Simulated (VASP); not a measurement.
Input for VASP

**KPOINTS**
```
Automatic mesh
0
Gamma
7 7 4
0 0 0
```

INCAR:
```
SYSTEM = MnAs
PREC = Accurate
ENCUT = 400
EDIFF = 1E-6
NELM = 60
ALGO = Normal
LREAL = .FALSE.
LASPH = .TRUE.
ISMEAR = 1
SIGMA = 0.1
GGA = PE
LMAXMIX = 4
ISPIN = 2
MAGMOM = 3.6 3.6 0.0 0.0
LORBIT = 10
LWAVE = .FALSE.
LCHARG = .FALSE.
ISIF = 2
IMIX = 1
AMIX = 1.9
BMIX = 0.0001
```

File POSCAR:
```
MnAs
1
    1.8972000000    -3.2860460000     0.0000000000
    1.8972000000     3.2860460000     0.0000000000
    0.0000000000     0.0000000000     5.8140000000
Mn As
2 2
Direct
  0.0000000000   0.0000000000   0.5000000000
  0.0000000000   0.0000000000   0.0000000000
  0.3333330000   0.6666670000   0.2500000000
  0.6666670000   0.3333330000   0.7500000000
```

POTCAR, in this order: Mn_pv As (PBE.64 set). Program: vasp_std.

What happens when VASP runs on this input?

There is a fault: simple mixing (IMIX = 1) with AMIX above 1 overshoots. VASP stops with an error: ERROR FEXCF: supplied exchange-correlation table is too small, maximal index : 4452 ----> I REFUSE TO CONTINUE WITH THIS SICK JOB ... BYE!!! <----

standard output:
```
 POSCAR found type information on POSCAR MnAs
 POSCAR found :  2 types and       4 ions
 Reading from existing POTCAR
 Reading from existing POTCAR
 LDA part: xc-table for (Slater+PW92), standard interpolation
 POSCAR, INCAR and KPOINTS ok, starting setup
 WAVECAR not read
 entering main loop
       N       E                     dE             d eps       ncg     rms          rms(c)
DAV:   1     0.283740277978E+03    0.28374E+03   -0.17448E+04  2832   0.120E+03
DAV:   2    -0.136794231432E+02   -0.29742E+03   -0.28507E+03  2580   0.359E+02
DAV:   3    -0.304959055325E+02   -0.16816E+02   -0.16384E+02  2926   0.914E+01
DAV:   4    -0.308647333097E+02   -0.36883E+00   -0.36744E+00  2750   0.129E+01
DAV:   5    -0.308696097397E+02   -0.48764E-02   -0.48754E-02  2840   0.176E+00    0.164E+01
DAV:   6    -0.283634442218E+03   -0.25276E+03   -0.10239E+03  2512   0.362E+02    0.285E+02
DAV:   7    -0.539236171336E+04   -0.51087E+04   -0.61220E+04  3330   0.128E+03    0.791E+02
DAV:   8    -0.141790758397E+05   -0.87867E+04   -0.20532E+05  4412   0.126E+03    0.419E+03

 -----------------------------------------------------------------------------
|                                                                             |
|     EEEEEEE  RRRRRR   RRRRRR   OOOOOOO  RRRRRR      ###     ###     ###     |
|     E        R     R  R     R  O     O  R     R     ###     ###     ###     |
|     E        R     R  R     R  O     O  R     R     ###     ###     ###     |
|     EEEEE    RRRRRR   RRRRRR   O     O  RRRRRR       #       #       #      |
|     E        R   R    R   R    O     O  R   R                               |
|     E        R    R   R    R   O     O  R    R      ###     ###     ###     |
|     EEEEEEE  R     R  R     R  OOOOOOO  R     R     ###     ###     ###     |
|                                                                             |
|     ERROR FEXCF: supplied exchange-correlation table                        |
|      is too small, maximal index : 4452                                     |
|                                                                             |
|       ---->  I REFUSE TO CONTINUE WITH THIS SICK JOB ... BYE!!! <----       |
|                                                                             |
 -----------------------------------------------------------------------------
```

To mend it, remove IMIX, remove AMIX, remove BMIX.

The mended run (PBE GGA, plane waves, VASP's PBE PAW potentials (set 64)) converges, and its OSZICAR ends with
```
   1 F= -.28080342E+02 E0= -.28080589E+02  d E =0.740848E-03  mag=     6.6974
```

The compound is MnAs in the NiAs type structure. The cell was not relaxed at this level.
